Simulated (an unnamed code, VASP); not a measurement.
## Cross-check of GaAs between VASP and the unnamed code

One calculation is typed for both programs; each brings its own data sets. How far apart do they land? The cell is taken from a series of runs on this material, whose earlier steps may have relaxed, scaled, displaced or heated it; both programs get it as it stands.

Program: the unnamed code. Level of theory: plane waves, with VASP 6.6.1 beside it; PBEsol. Results are calculated unless marked as measured.

## 1. Starting point

The structure is hexagonal, space group P6_3mc (No. 186). The conventional cell has a = 4.000 Å, b = 4.000 Å, c = 26.160 Å, α = 90.00°, β = 90.00°, γ = 120.00°. As has 4 Ga at 2.45 Å nearest. Nearest to As lie 4 Ga at 2.45 Å. Nearest to Ga lie 4 As at 2.45 Å. Ga has 4 As at 2.45 Å nearest. Farther neighbours are not listed.

## 2. The unnamed code: relaxation of cell and atoms, PBEsol

The unnamed code runs on its PAW soft_1 files.

The relaxed volume is the usual yardstick between codes: in a stiff, nearly cubic crystal its relative difference is about their pressure difference at one cell divided by the bulk modulus.

input.yaml reads:

```yaml
crystal:
  lattice:
    - [4.0, 0.0, 0.0]
    - [-2.0, 3.46410162, 0.0]
    - [0.0, 0.0, 26.16]
  atoms:
    - { symbol: As, position: [0.33333333, 0.66666667, 0.09375] }
    - { symbol: As, position: [0.66666667, 0.33333333, 0.21875] }
    - { symbol: As, position: [0.0, 0.0, 0.34375] }
    - { symbol: As, position: [0.33333333, 0.66666667, 0.46875] }
    - { symbol: As, position: [0.66666667, 0.33333333, 0.59375] }
    - { symbol: As, position: [0.33333333, 0.66666667, 0.71875] }
    - { symbol: As, position: [0.0, 0.0, 0.84375] }
    - { symbol: As, position: [0.66666667, 0.33333333, 0.96875] }
    - { symbol: Ga, position: [0.33333333, 0.66666667, 0.0] }
    - { symbol: Ga, position: [0.66666667, 0.33333333, 0.125] }
    - { symbol: Ga, position: [0.0, 0.0, 0.25] }
    - { symbol: Ga, position: [0.33333333, 0.66666667, 0.375] }
    - { symbol: Ga, position: [0.66666667, 0.33333333, 0.5] }
    - { symbol: Ga, position: [0.33333333, 0.66666667, 0.625] }
    - { symbol: Ga, position: [0.0, 0.0, 0.75] }
    - { symbol: Ga, position: [0.66666667, 0.33333333, 0.875] }
kpoints:
  mp_grid: { grid: [9, 9, 2] }
scf:
  occupations: { method: fermi_dirac, width: 0.02 }
hamiltonian:
  xc: pbesol
  pseudopotentials: { kind: paw, paw: { folder: soft_1 }, xc_functional: pbe }
basis:
  ecutwfc: 600
output:
  forces: true
  stress: true
relax:
  f_tol: 0.005
  max_steps: 70
  cell: { stress_tol: 0.02, p_target: 0 }
```

On the command line:

```bash
> dft run input.yaml --threads 4 --pin off --max-ram 10240MiB --backend cpu --events-out ev --progress --plain --runs-dir out
```

Numbers of over 12 decimals in the logs are rounded to 6 here.

What it wrote:

```text
Engine: dft, aarch64-unknown-linux-gnu
Pseudopotentials: kind: paw
Pseudopotential: As, paw, valence charge 15, recommended cutoff 420 eV (normal), soft_1/As.paw
Pseudopotential: Ga, paw, valence charge 13, recommended cutoff 420 eV (normal), soft_1/Ga.paw
Functional definition: PBEsol
  exchange = pbesol_x
  correlation = pbesol_c
Crystal: 16 atoms, lattice volume = 362.484 Å³
Basis set: ecut = 600 eV, 11967 PW (Γ), exchange–correlation on 64×64×432 points (8 copies of the dense FFT grid, shifted against one another)
Bands: 135, of which v1, the nominal top of the filled ones, is band 112 counted from 1 (111 counted from 0)
Symmetry: 12 space group operations
Space group: P63mc (ITA 186), of the structure as read, at distance tolerance 7.1e-5 Å
k-points: 24 of 162
Non-local potential: As, projectors of the file, l = 0: 2, l = 1: 2, l = 2: 3, l = 3: 1
Non-local potential: Ga, projectors of the file, l = 0: 2, l = 1: 2, l = 2: 3, l = 3: 1
PAW form: soft (Blöchl's): semilocal exchange-correlation on the pseudo side does not see the compensation charge
PAW frozen core: As, regenerated for the run's functional, and the local potential with it (the file was generated under x = pbe(κ = 0.804, μ = 0.219515), c = pbe(β = 0.066725))
PAW frozen core: Ga, regenerated for the run's functional, and the local potential with it (the file was generated under x = pbe(κ = 0.804, μ = 0.219515), c = pbe(β = 0.066725))
PAW one-centre angular grid: As, 590 points (default); XC on 64 Gauss nodes
PAW one-centre angular grid: Ga, 590 points (default); XC on 64 Gauss nodes
Initial density: superposition of atomic densities (chi_scale 0.1, normalization cell, long waves kept (reshape's long-wave potential 0.00 eV rms))
Initial wavefunctions: pseudopotential atomic-orbital guess
Functional: x = pbesol(κ = 0.804, μ = 0.123457), c = pbesol(β = 0.046)
SCF iter   1: F=—  HF=-68455.839640 eV  |F-HF|=—  |Δ(HF+E_count)|=         —  Δρ=4.30e-2  dr2=3.72e0  ethr=3.10e-3  ⟨swp⟩=6.0  Hψ=10853  notcnv=0
preconditioner: auto → Resta (q_TF=auto, 2.518 Å⁻¹)  ε∞=3.5  [insulator: Δε(μ)=0.480 eV  Ē_g=14.737 eV  σ=0.020 eV  W_gap=1.00  n_scr=110 (ndim 8)  ℏωp=23.4 eV  f_vac=0.004  D(μ)=0.00/eV (n_scr^D=0)  ε∞_Penn≈3.5]
SCF iter   2: F=—  HF=-68455.276673 eV  |F-HF|=—  |Δ(HF+E_count)|=   5.63e-1  Δρ=2.36e-2  dr2=1.33e0  ethr=1.66e-3  ⟨swp⟩=2.0  Hψ=3916  notcnv=0  defer=380
SCF iter   3: F=—  HF=-68454.942683 eV  |F-HF|=—  |Δ(HF+E_count)|=   3.34e-1  Δρ=2.48e-3  dr2=3.22e-2  ethr=5.95e-4  ⟨swp⟩=3.0  Hψ=4760  notcnv=0  defer=380
SCF iter   4: F=—  HF=-68454.927472 eV  |F-HF|=—  |Δ(HF+E_count)|=   1.52e-2  Δρ=2.03e-3  dr2=1.30e-2  ethr=1.44e-5  ⟨swp⟩=2.0  Hψ=5720  notcnv=0  defer=380
SCF iter   5: F=—  HF=-68454.931608 eV  |F-HF|=—  |Δ(HF+E_count)|=   4.14e-3  Δρ=6.94e-4  dr2=2.47e-3  ethr=5.80e-6  ⟨swp⟩=2.0  Hψ=4750  notcnv=0  defer=380
SCF iter   6: F=—  HF=-68454.931800 eV  |F-HF|=—  |Δ(HF+E_count)|=   1.91e-4  Δρ=2.93e-4  dr2=2.99e-4  ethr=1.10e-6  ⟨swp⟩=2.0  Hψ=5565  notcnv=0  defer=380
SCF iter   7: F=—  HF=-68454.931959 eV  |F-HF|=—  |Δ(HF+E_count)|=   1.60e-4  Δρ=4.56e-5  dr2=8.59e-6  ethr=1.34e-7  ⟨swp⟩=2.0  Hψ=4588  notcnv=0  defer=380
SCF iter   8: F=—  HF=-68454.932057 eV  |F-HF|=—  |Δ(HF+E_count)|=   9.75e-5  Δρ=1.38e-5  dr2=6.71e-7  ethr=3.84e-9  ⟨swp⟩=2.0  Hψ=5720  notcnv=0  defer=380
SCF iter   9: F=-68454.932058 eV  HF=-68454.932058 eV  |F-HF|=4.37e-8  |Δ(HF+E_count)|=   9.73e-7  Δρ=2.53e-6  dr2=3.49e-8  ethr=4.46e-11  ⟨swp⟩=4.0  Hψ=10440  notcnv=0
SCF 1 converged in 9 iterations: F = -68454.932058 eV  dr2 = 3.49e-8
  greatest PAW one-centre occupation: 0.999 electrons in one spin orbital (limit 2), on the As atom at site 4 (counted from 0), in its partial waves of l = 2
relax step   1: F+E_penalty+E_count = -68454.93205791 eV  Δ(F+E_penalty+E_count) = +0.000e0 eV  max|allowed force component| = 7.430e-2 eV/Å  Δτ_max = 0.0000 Å  P = -0.013 GPa  Ω = 362.484 Å³  (9 SCF iters, dr2 threshold 1.00e-7 eV, accepted)
[...]
relax step   2: F+E_penalty+E_count = -68454.93337826 eV  Δ(F+E_penalty+E_count) = -1.320e-3 eV  max|allowed force component| = 1.917e-2 eV/Å  Δτ_max = 0.0107 Å  P = -0.002 GPa  Ω = 362.420 Å³  energy of the carried Pulay correction = +7.967e-7 eV  (6 SCF iters, dr2 threshold 3.45e-7 eV, accepted)
[...]
relax step   3: F+E_penalty+E_count = -68454.93351905 eV  Δ(F+E_penalty+E_count) = -1.408e-4 eV  max|allowed force component| = 3.890e-3 eV/Å  Δτ_max = 0.0023 Å  P = -0.001 GPa  Ω = 362.415 Å³  energy of the carried Pulay correction = +8.532e-7 eV  (6 SCF iters, dr2 threshold 2.30e-8 eV, accepted)
[...]
relax step   4: F+E_penalty+E_count = -68454.93351915 eV  Δ(F+E_penalty+E_count) = -1.042e-7 eV  max|allowed force component| = 3.883e-3 eV/Å  Δτ_max = 0.0000 Å  P = -0.001 GPa  Ω = 362.415 Å³  stress off target by 2.48e-3 GPa  SCF on the basis re-selected at this cell (its energy is not comparable with the rows above)  (6 SCF iters)
basis re-selected at this cell: Δ(F+E_penalty+E_count) = -1.042e-7 eV, ΔP = -0.000 GPa vs the last step (what re-selecting the basis moved, of the pressure what is left beyond the Pulay correction that the steps carried, after the strain that the cell walked since its last selection, with what the two solves' SCF thresholds leave and, on support functions, any second-order correction that the steps lacked; it is no m [...]
SCF converged after 6 iterations
Free energy (F): -68454.933519 eV
Harris-Foulkes:  -68454.933519 eV  (|F-HF|=1.46e-11)
Internal energy: -68454.933519 eV  (E = F + TS)
E sigma→0 (E₀):  -68454.933519 eV
Entropy (-TS):   -0.000000 eV (-0.000 meV/atom)
Fermi energy:    7.999894 eV
--- Per-component energies (eV) ---
  E_band       = -2595.859753
  E_kinetic    = 1677.677330
  E_local      = -29330.263033  (includes V_loc(G=0)·N_el)
  E_nonlocal   = -3870.117611
  E_hartree    = 17066.182927
  E_xc         = -1062.947115
  E_vxc        = -1038.903051  (∫ρ·V_xc dr)
  E_paw        = -31387.594221  (= ΣΔE_a)
  E_vpaw       = -4166.619847  (= ΣTr[D̂ρ^β])
  E_aug_tail   = -0.000006  (compensation charges beyond the density's cutoff)
  E_ewald      = -21562.507065
  E_core_change = 14.635274  (= ΣΔE_core)
  E_smearing   = -0.000000  (= −TS)
  E_closure    = 0.000000  (closes the sum)
  Σ components = -68454.933519   (vs F -68454.933519, Δ=0.00e0)
--- Forces (eV/Å), atoms counted from 1 ---
  atom   1  As     0.00000000     0.00000000     0.00252204
  atom   2  As     0.00000000     0.00000000    -0.00103092
  atom   3  As     0.00000000     0.00000000    -0.00151206
  atom   4  As     0.00000000     0.00000000     0.00208087
  atom   5  As    -0.00000000    -0.00000000     0.00252204
  atom   6  As    -0.00000000    -0.00000000    -0.00103092
  atom   7  As     0.00000000    -0.00000000    -0.00151206
  atom   8  As     0.00000000    -0.00000000     0.00208087
  atom   9  Ga    -0.00000000    -0.00000000    -0.00388261
  atom  10  Ga     0.00000000     0.00000000    -0.00083176
  atom  11  Ga    -0.00000000     0.00000000     0.00140972
  atom  12  Ga     0.00000000    -0.00000000     0.00124504
  atom  13  Ga    -0.00000000     0.00000000    -0.00388261
  atom  14  Ga     0.00000000    -0.00000000    -0.00083176
  atom  15  Ga     0.00000000    -0.00000000     0.00140972
  atom  16  Ga    -0.00000000    -0.00000000     0.00124504
  max |Σ_I F_I| component: 6.29e-7 eV/Å
--- Stress (GPa, compression-positive) ---
       -0.002483       0.000000      -0.000000
        0.000000      -0.002483       0.000000
       -0.000000       0.000000       0.001751
  P = ⅓ Tr σ = -0.0011 GPa (-0.011 kbar)
--- Relaxed structure (3 steps of the walk, 3 accepted, 1 SCFs on fresh bases) ---
  F+E_penalty+E_count = -68454.93351915 eV   max|allowed force component| = 3.883e-3 eV/Å   (the final SCF, on the basis selected at the relaxed cell)
  cell:  # Å, volume = 362.4154 Å³
    - [3.998424, 0.0, 0.0]
    - [-1.999212, 3.462737, 0.0]
    - [0.0, 0.0, 26.175698]
  atoms:
    - { symbol: As, position: [0.333333, 0.666667, 0.093992] }
    - { symbol: As, position: [0.666667, 0.333333, 0.218819] }
    - { symbol: As, position: [0, 0, 0.343652] }
    - { symbol: As, position: [0.333333, 0.666667, 0.468427] }
    - { symbol: As, position: [0.666667, 0.333333, 0.593992] }
    - { symbol: As, position: [0.333333, 0.666667, 0.718819] }
    - { symbol: As, position: [0, 0, 0.843652] }
    - { symbol: As, position: [0.666667, 0.333333, 0.968427] }
    - { symbol: Ga, position: [0.333333, 0.666667, -0.000111256] }
    - { symbol: Ga, position: [0.666667, 0.333333, 0.125294] }
    - { symbol: Ga, position: [0, 0, 0.250044] }
    - { symbol: Ga, position: [0.333333, 0.666667, 0.374882] }
    - { symbol: Ga, position: [0.666667, 0.333333, 0.499889] }
    - { symbol: Ga, position: [0.333333, 0.666667, 0.625294] }
    - { symbol: Ga, position: [0, 0, 0.750044] }
    - { symbol: Ga, position: [0.666667, 0.333333, 0.874882] }
```

Together with a second run for the bands and any earlier pass of the relaxation (not shown), it took 4.9 min on 4 threads of Arm Neoverse V2, shared host.

(Part 1 of 2 ends here.)

[Lines on the potential files, build, host, timing and source positions are cut from VASP's logs without a mark.]

[Logs are printed without paths, hosts, clocks, repeated set-up lines and the standing remarks that a program may print on its own settings, such as how far it seeks lower states.]

[Hosts, paths, dates, database ids (printed as entryN), source tags and the programs' standing remarks are cut or masked in the printed files.]

[VASP runs that did not converge can be left out without a line of their own.]
